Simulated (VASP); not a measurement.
All values below come from optB86b-vdW, VASP's PBE PAW potentials (set 64) (plane waves; VASP).

A VASP calculation is set up with these files.

### POSCAR
```
Ni3Fe
1
    3.5122080685     0.0000000000     0.0000000000
    0.0000000000     3.5122080685     0.0000000000
   -0.0000000000    -0.0000000000     3.5122080685
Fe Ni
1 3
Direct
  0.0000000000   0.0000000000   0.0000000000
  0.0000000000   0.5000000000   0.5000000000
  0.5000000000   0.0000000000   0.5000000000
  0.5000000000   0.5000000000   0.0000000000
```

**KPOINTS**
```
k-points along high-symmetry lines
15
Line-mode
Reciprocal
  0.000000   0.000000   0.000000 ! GAMMA
  0.000000   0.500000   0.000000 ! X

  0.000000   0.500000   0.000000 ! X
  0.500000   0.500000   0.000000 ! M

  0.500000   0.500000   0.000000 ! M
  0.000000   0.000000   0.000000 ! GAMMA

  0.000000   0.000000   0.000000 ! GAMMA
  0.500000   0.500000   0.500000 ! R

  0.500000   0.500000   0.500000 ! R
  0.000000   0.500000   0.000000 ! X

  0.500000   0.500000   0.500000 ! R
  0.500000   0.500000   0.000000 ! M
```

INCAR:
```
# general
SYSTEM   = Ni3Fe
PREC     = Accurate
ENCUT    = 520
LREAL    = F
LASPH    = T
ICHARG   = 11

# electronic loop
EDIFF    = 1E-7
NELM     = 100
ALGO     = Normal
LMAXMIX  = 4

# smearing
ISMEAR   = 0
SIGMA    = 0.05

# functional
GGA      = MK
LUSE_VDW = T
AGGAC    = 0.0
PARAM1   = 0.1234
PARAM2   = 1.0

# spin
ISPIN    = 2
MAGMOM   = 2.8 0.6 0.6 0.6

# output
LWAVE    = F
LCHARG   = F
LORBIT   = 11
```

POTCAR, in this order: Fe Ni (PBE.64 set). Program: vasp_std. Read from the step before: CHGCAR.

Output

**OSZICAR**
```
       N       E                     dE             d eps       ncg     rms          rms(c)
DAV:   1     0.247517983307E+03    0.24752E+03   -0.17780E+04  9168   0.218E+03
DAV:   2    -0.406761617943E+00   -0.24792E+03   -0.23918E+03  9096   0.368E+02
DAV:   3    -0.130643404761E+02   -0.12658E+02   -0.12005E+02  9288   0.114E+02
DAV:   4    -0.132376442030E+02   -0.17330E+00   -0.17285E+00 10075   0.133E+01
DAV:   5    -0.132428758354E+02   -0.52316E-02   -0.52312E-02 12455   0.181E+00
DAV:   6    -0.132429990628E+02   -0.12323E-03   -0.12322E-03 10865   0.260E-01
DAV:   7    -0.132430013846E+02   -0.23218E-05   -0.23223E-05 12606   0.346E-02
DAV:   8    -0.132430014135E+02   -0.28885E-07   -0.27869E-07  8078   0.425E-03
   1 F= -.13243001E+02 E0= -.13240649E+02  d E =-.470468E-02  mag=     4.6006
```

OUTCAR:
```



 magnetization (x)

# of ion       s       p       d       tot
------------------------------------------
    1        0.008   0.005   2.826   2.839
    2       -0.019  -0.034   0.716   0.664
    3       -0.019  -0.034   0.716   0.664
    4       -0.019  -0.034   0.716   0.664
--------------------------------------------------
tot         -0.049  -0.096   4.974   4.830
```
(Selected blocks of OUTCAR.)

File OUTCAR:
```
 val. band max:        8.8537224955   @ k =   0.3214   0.3214   0.3214

 cond. band min:       8.8582595796   @ k =   0.1786   0.1786   0.0000



 spin component 1

 k-point     1 :       0.0000    0.0000    0.0000
  band No.  band energies     occupation
      1      -0.4316      1.00000
      2       3.4166      1.00000
      3       3.4166      1.00000
      4       4.0390      1.00000
      5       4.1595      1.00000
      6       4.1595      1.00000
      7       4.1595      1.00000
      8       6.0921      1.00000
      9       6.0921      1.00000
     10       6.0921      1.00000
     11       7.1757      1.00000
     12       7.1757      1.00000
     13       7.9982      1.00000
     14       7.9982      1.00000
     15       8.0350      1.00000
     16       8.1591      1.00000
     17       8.1591      1.00000
     18       8.1591      1.00000
     19       8.2385      1.00000
     20       8.2385      1.00000
     21       8.2385      1.00000
     22      11.0976      0.00000
     23      11.0976      0.00000
     24      11.0976      0.00000
     25      17.9229      0.00000

 k-point     2 :       0.0000    0.0357    0.0000
  band No.  band energies     occupation
      1      -0.4147      1.00000
      2       3.4224      1.00000
      3       3.4249      1.00000
      4       4.0454      1.00000
      5       4.1647      1.00000
      6       4.1655      1.00000
      7       4.1655      1.00000
      8       6.0858      1.00000
      9       6.0968      1.00000
     10       6.0968      1.00000
     11       7.1693      1.00000
     12       7.1778      1.00000
     13       7.9904      1.00000
     14       7.9944      1.00000
     15       8.0295      1.00000
     16       8.1282      1.00000
     17       8.1282      1.00000
     18       8.1592      1.00000
     19       8.2168      1.00000
     20       8.2168      1.00000
     21       8.2385      1.00000
     22      11.0031      0.00000
...
```

The density is held fixed in this step, so its total energy and stress have no physical meaning. The occupations and site moments are summed over the k-points of the band path, not a uniform mesh, so they are only rough. The crystal is a metal: the "val. band max" and "cond. band min" lines give only the nearest sampled levels below and above the Fermi level, not the edges of a gap.

The compound is Ni3Fe in the L1_2 structure. It was relaxed first.
